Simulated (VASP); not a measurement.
VASP input:

### POSCAR
```
InCuS2
11.334230
 -0.2480817841   0.2480817841   0.5000000000
  0.2480817841  -0.2480817841   0.5000000000
  0.2480817841   0.2480817841  -0.5000000000
In Cu S
2 2 4
direct
  0.5000000000   0.5000000000   0.0000000000
  0.2500000000   0.7500000000   0.5000000000
  0.7500000000   0.2500000000   0.5000000000
  0.0000000000   0.0000000000   0.0000000000
  0.8750000000   0.9038000000   0.5288000000
  0.0962000000   0.6250000000   0.9712000000
  0.3750000000   0.3462000000   0.4712000000
  0.6538000000   0.1250000000   0.0288000000
```

INCAR:
```
! general
SYSTEM         =  InCuS2
PREC           =  Accurate
ENCUT          =  300
LREAL          =  F
LASPH          =  T

! electronic loop
EDIFF          =  1E-6
NELM           =  100
ALGO           =  Normal
LMAXMIX        =  4

! smearing
ISMEAR         =  0
SIGMA          =  0.136

! functional
GGA            =  PE
GGA_COMPAT     =  F

! spin
MAGMOM         =  0.0 0.0 0.0 0.0 0.0 0.0 0.0 0.0 0.0 0.0 0.0 0.0 0.0 0.0 0.0 0.0 0.0 0.0 0.0 0.0 0.0 0.0 0.0 0.0
LSORBIT        =  T
LNONCOLLINEAR  =  T

! ions
ISIF           =  2

! output
LWAVE          =  F
LCHARG         =  F
LORBIT         =  11
```

File KPOINTS:
```
Automatic mesh
0
Gamma
4 4 4
0 0 0
```

POTCAR, in this order: In_d Cu S (PBE.64 set). Program: vasp_ncl.

Problem. Translate this PBE+SOC calculation to Quantum ESPRESSO's pw.x.

Solution. One equivalent input (not run):
```
&CONTROL
  calculation = 'scf'
  pseudo_dir = './pseudo'
  outdir = './out'
  tprnfor = .true.
  tstress = .true.
/
&SYSTEM
  ibrav = 0
  nat = 8
  ntyp = 3
  ecutwfc = 92
  occupations = 'smearing'
  smearing = 'gaussian'
  degauss = 0.009996
  input_dft = 'pbe'
  noncolin = .true.
  lspinorb = .true.
/
&ELECTRONS
  conv_thr = 7.3e-08
  electron_maxstep = 100
/
ATOMIC_SPECIES
  In 114.818 In.upf
  Cu 63.546 Cu.upf
  S 32.060 S.upf
CELL_PARAMETERS angstrom
    -2.8118160    2.8118160    5.6671150
     2.8118160   -2.8118160    5.6671150
     2.8118160    2.8118160   -5.6671150
ATOMIC_POSITIONS crystal
  In   0.5000000  0.5000000  0.0000000
  In   0.2500000  0.7500000  0.5000000
  Cu   0.7500000  0.2500000  0.5000000
  Cu   0.0000000  0.0000000  0.0000000
  S    0.8750000  0.9038000  0.5288000
  S    0.0962000  0.6250000  0.9712000
  S    0.3750000  0.3462000  0.4712000
  S    0.6538000  0.1250000  0.0288000
K_POINTS automatic
  4 4 4 0 0 0
```
The two are equivalent in intent, not identical: the potentials are each code's own (VASP's PAW set, PseudoDojo norm-conserving files, fully relativistic, in pw.x), so ENCUT and ecutwfc are chosen apart and not converted; conv_thr bounds pw.x's estimated SCF error, while EDIFF bounds the energy change between steps.

The structure comes from a computed database's InCuS2 entry; how it stands against other phases isn't given here. The cell was not relaxed at this level. The k-mesh is coarse (spacing up to 0.40 per Å, 2π included), so the numbers may not be converged in it. The run is one of a series of settings (GGA_COMPAT = .FALSE., LNONCOLLINEAR = .TRUE., LSORBIT = .TRUE., MAGMOM = 0.0 0.0 0.0 0.0 0.0 0.0 0.0 0.0 0.0 0.0 0.0 0.0 0.0 0.0 0.0 0.0 0.0 0.0 0.0 0.0 0.0 0.0 0.0 0.0, program vasp_ncl against the base run), some of them coarse on purpose.
